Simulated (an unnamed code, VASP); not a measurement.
# Cross-check of SiS2 (1T-SiS2, 1 layer) between VASP and the unnamed code, part 2 of 2

One calculation is typed for both programs; each brings its own data sets. How far apart do they land? The structure shown is the start of the unnamed-code relaxation below; VASP solves that cell, so the two are compared at the walk's first step.

VASP 6.6.1 and the unnamed code.

So far: Starting point; the unnamed code: relaxation, PBE.

### Step 3. VASP: single point, PBE, start cell

Level of this step: PBE; plane waves and PAW (S, Si) (VASP).

The same cell, functional, mesh and smearing now go to VASP, with its own data sets.

Lines of VASP's logs that name or quote its potential files are left out.

INCAR

```
SYSTEM = SiS2
PREC = Accurate
ENCUT = 400
EDIFF = 1E-06
NELM = 120
ISMEAR = -1
SIGMA = 0.05
LREAL = .FALSE.
ALGO = Normal
GGA = PE
NBANDS = 14
LORBIT = 11
LWAVE = .FALSE.
LCHARG = .FALSE.
ISIF = 2
LDIPOL = .TRUE.
IDIPOL = 3
DIPOL = 0.5 0.5 0.5
LVHAR = .TRUE.
LASPH = .TRUE.
GGA_COMPAT = .FALSE.
EFERMI = MIDGAP
NELMDL = -8
```

POSCAR

```
SiS2
1.0
    3.3000000000      0.0000000000      0.0000000000
   -1.6500000000      2.8578840000      0.0000000000
    0.0000000000      0.0000000000     23.7888540000
S Si
2 1
Direct
    0.6666666667      0.3333333333      0.4624014255
    0.3333333333      0.6666666667      0.5375985745
    0.0000000000      0.0000000000      0.5000000000
```

KPOINTS

```
Automatic mesh
0
Gamma
12 12 1
0 0 0
```

Potentials, in the order of the species: S and Si (PBE family, release 64).

On the command line:

```sh
> mpirun -np 1 vasp_std
```

Numbers of over 12 decimals in the logs are rounded to 6 here.

Log:

```text
[banner, memory and clock lines left out]
running    1 mpi-ranks, on    1 nodes
 distrk:  each k-point on    1 cores,    1 groups
 distr:  one band on    1 cores,    1 groups

 POSCAR found type information on POSCAR S Si
 POSCAR found :  2 types and       3 ions
 LDA part: xc-table for (Slater+PW92), standard interpolation
 POSCAR, INCAR and KPOINTS ok, starting setup
 FFT: planning ... GRIDC
 FFT: planning ... GRID_SOFT
 FFT: planning ... GRID
 WAVECAR not read
 entering main loop
       N       E                     dE             d eps       ncg     rms          rms(c)
DAV:   1     0.131467628033E+03    0.13147E+03   -0.45833E+03   532   0.668E+02
DAV:   2     0.120191425383E+01   -0.13027E+03   -0.12124E+03   932   0.150E+02
DAV:   3    -0.126559455817E+02   -0.13858E+02   -0.13663E+02   706   0.643E+01
DAV:   4    -0.130150433801E+02   -0.35910E+00   -0.35769E+00   760   0.123E+01
DAV:   5    -0.130270154362E+02   -0.11972E-01   -0.11968E-01   752   0.223E+00
DAV:   6    -0.130274360376E+02   -0.42060E-03   -0.42059E-03   804   0.394E-01
DAV:   7    -0.130274443706E+02   -0.83330E-05   -0.83326E-05   786   0.480E-02
DAV:   8    -0.130274446677E+02   -0.29716E-06   -0.29717E-06   742   0.729E-03    0.184E+01
DAV:   9    -0.125267333473E+02    0.50071E+00   -0.60381E-01   724   0.489E+00    0.109E+01
DAV:  10    -0.124409029569E+02    0.85830E-01   -0.65921E-01   730   0.480E+00    0.204E+00
DAV:  11    -0.124268381977E+02    0.14065E-01   -0.64167E-02   688   0.178E+00    0.761E-01
DAV:  12    -0.124253820272E+02    0.14562E-02   -0.84021E-03   742   0.565E-01    0.383E-01
DAV:  13    -0.124247580046E+02    0.62402E-03   -0.16282E-03   718   0.262E-01    0.848E-02
DAV:  14    -0.124247135438E+02    0.44461E-04   -0.27162E-04   768   0.107E-01    0.110E-01
[...]
DAV:  19    -0.124252755641E+02   -0.41849E-04   -0.41974E-06   790   0.116E-02    0.125E-02
DAV:  20    -0.124253535716E+02   -0.78007E-04   -0.19089E-06   602   0.753E-03    0.161E-02
DAV:  21    -0.124253838329E+02   -0.30261E-04   -0.11130E-06   654   0.525E-03    0.429E-03
DAV:  22    -0.124254038867E+02   -0.20054E-04   -0.77280E-07   624   0.338E-03    0.283E-03
DAV:  23    -0.124254123907E+02   -0.85039E-05   -0.28295E-07   598   0.221E-03    0.154E-03
DAV:  24    -0.124254143291E+02   -0.19384E-05   -0.59069E-08   548   0.965E-04    0.546E-04
DAV:  25    -0.124254160740E+02   -0.17449E-05   -0.10837E-07   570   0.726E-04    0.239E-04
DAV:  26    -0.124254162436E+02   -0.16955E-06   -0.11131E-08   554   0.362E-04
   1 F= -.12425416E+02 E0= -.12425416E+02  d E =-.110592E-07
```

From OUTCAR (step 3):

```text
ion  position               nearest neighbor table
   1  0.667  0.333  0.462-   3 2.10   3 2.10   3 2.10   2 2.61   2 2.61   2 2.61
   2  0.333  0.667  0.538-   3 2.10   3 2.10   3 2.10   1 2.61   1 2.61   1 2.61
   3  0.000  0.000  0.500-   1 2.10   2 2.10   1 2.10   2 2.10   1 2.10   2 2.10

  LATTYP: Found a hexagonal cell.
 ALAT       =     3.3000000000
 C/A-ratio  =     7.2087436364

 Subroutine GETGRP returns: Found 12 space group operations
 (whereof 12 operations were pure point group operations)

The static configuration has the point symmetry D_3d.

 Found     19 irreducible k-points:

   k-points           NKPTS =     19   k-points in BZ     NKDIM =     19   number of bands    NBANDS=     14

   dimension x,y,z NGX =    24 NGY =   24 NGZ =  160
   dimension x,y,z NGXF=    48 NGYF=   48 NGZF=  320

   ENCUT  =  400.0 eV  29.40 Ry    5.42 a.u.   5.38  5.38 38.79*2*pi/ulx,y,z

   NELECT =      16.0000    total number of electrons

 k-points in reciprocal lattice and weights: Automatic mesh
   0.00000000  0.00000000  0.00000000       0.007
   0.08333333 -0.00000000  0.00000000       0.042
   0.16666667 -0.00000000  0.00000000       0.042
   0.25000000 -0.00000000  0.00000000       0.042
   0.33333333 -0.00000000  0.00000000       0.042
   0.41666667 -0.00000000  0.00000000       0.042
   0.50000000 -0.00000000  0.00000000       0.021
   0.08333333  0.08333333  0.00000000       0.042
   0.16666667  0.08333333  0.00000000       0.083
[...]
0.33333333  0.25000000  0.00000000       0.083
   0.33333333  0.33333333  0.00000000       0.014

 dipolmoment           0.000000      0.000000     -0.000000 electrons x Angstroem

 average (electrostatic) potential at core
       1 -94.4251       2 -94.4251       3 -92.6321

 E-fermi :  -2.0338

 k-point     1 :       0.0000    0.0000    0.0000
  band No.  band energies     occupation
    ...
      4      -6.5251      2.00000
      5      -6.5251      2.00000
      6      -5.8563      2.00000
      7      -5.8563      2.00000
      8      -3.4615      2.00000
      9      -0.0487      0.00000
     10       0.1199      0.00000
     11       1.7479      0.00000
     12       1.7479      0.00000
     13       2.1895      0.00000
    ...

 k-point     2 :       0.0833   -0.0000    0.0000
  band No.  band energies     occupation
    ...
      4      -7.5646      2.00000
      5      -7.1364      2.00000
      6      -5.8330      2.00000
      7      -5.2681      2.00000
      8      -3.1166      2.00000
      9       0.2421      0.00000
     10       0.5670      0.00000
     11       1.3889      0.00000
     12       1.6751      0.00000
     13       2.3569      0.00000
    ...

 k-point     3 :       0.1667   -0.0000    0.0000
  band No.  band energies     occupation
    ...
      4      -7.9058      2.00000
      5      -7.6677      2.00000
      6      -6.2880      2.00000
      7      -4.6291      2.00000
      8      -2.9111      2.00000
      9       0.1226      0.00000
     10       1.0658      0.00000
     11       1.8377      0.00000
     12       2.2490      0.00000
     13       2.6311      0.00000
    ...

  Total       13.4878276     13.4878291     11.4301460     -0.0000000     -0.0000000     -0.0000000
  in kB       96.3208995     96.3209108     81.6263358     -0.0000000     -0.0000000     -0.0000000
  external PRESSURE =      91.4227153 kB  Pullay stress =       0.0000000 kB

  energy-cutoff  :      400.00
  volume of cell :      224.35
      direct lattice vectors                 reciprocal lattice vectors
     3.300000000  0.000000000  0.000000000     0.303030303  0.174954617  0.000000000
    -1.650000000  2.857884000  0.000000000     0.000000000  0.349909234  0.000000000
     0.000000000  0.000000000 23.788854000     0.000000000  0.000000000  0.042036493

 POSITION                                       TOTAL-FORCE (eV/Angst)
 -----------------------------------------------------------------------------------
      1.65000      0.95263     11.00000        -0.000000     -0.000000     -6.404435
     -0.00000      1.90526     12.78885         0.000000      0.000000      6.404435
      0.00000      0.00000     11.89443        -0.000000      0.000000     -0.000000
 -----------------------------------------------------------------------------------
    total drift:                               -0.000000     -0.000000     -0.000000

  FREE ENERGIE OF THE ION-ELECTRON SYSTEM (eV)
  ---------------------------------------------------
  free  energy   TOTEN  =       -12.4254162436 eV

  energy  without entropy=      -12.4254162325  energy(sigma->0) =      -12.42541624

 vacuum level on the upper side and lower side of the slab         2.724         2.724

 total charge
# of ion       s       p       d       tot
------------------------------------------
    1        1.350   2.566   0.000   3.916
    2        1.350   2.566   0.000   3.916
    3        0.682   0.993   0.000   1.675
--------------------------------------------------
tot          3.382   6.124   0.000   9.506

[... 3 further parts left out ...]
```

The gap is read on the k-mesh alone, so it is an upper bound where the band edges lie off the mesh.

### Step 4. Comparison

Known differences besides the potentials themselves: the cutoff is 420 eV in the unnamed code and 400 eV in VASP. Total energies have different zeros and are not compared.

Forces (eV/Å; atoms numbered as in POSCAR):

```
atom       unnamed x, y, z          VASP x, y, z
  S1  0.000, 0.000, -6.436  0.000, 0.000, -6.404
  S2   0.000, 0.000, 6.436   0.000, 0.000, 6.404
 Si3   0.000, 0.000, 0.000   0.000, 0.000, 0.000
```

The forces differ by 15 meV/Å r.m.s., which is 0.5 % of the r.m.s. force of 3.019 eV/Å (both taken over all components). Where the cell holds vacuum, a pressure given here is an average over it and none of the material.

### Step 5. Outcome

```json
{
 "r.m.s. force difference (single point, PBE, start cell)": "0.50 % of the r.m.s. force"
}
```

In words: The r.m.s. force difference is 0.50 % of the r.m.s. force (single point, PBE, start cell), within the 3 % picked in this series as the mark of a large difference. How closely two codes agree says nothing of how well the functional describes the real material.

[Lines on the potential files, build, host, timing and source positions are cut from VASP's logs without a mark.]

[Logs are printed without paths, hosts, clocks, repeated set-up lines and the standing remarks that a program may print on its own settings, such as how far it seeks lower states.]

[Hosts, paths, dates, database ids (printed as entryN), source tags and the programs' standing remarks are cut or masked in the printed files.]

[VASP runs that did not converge can be left out without a line of their own.]
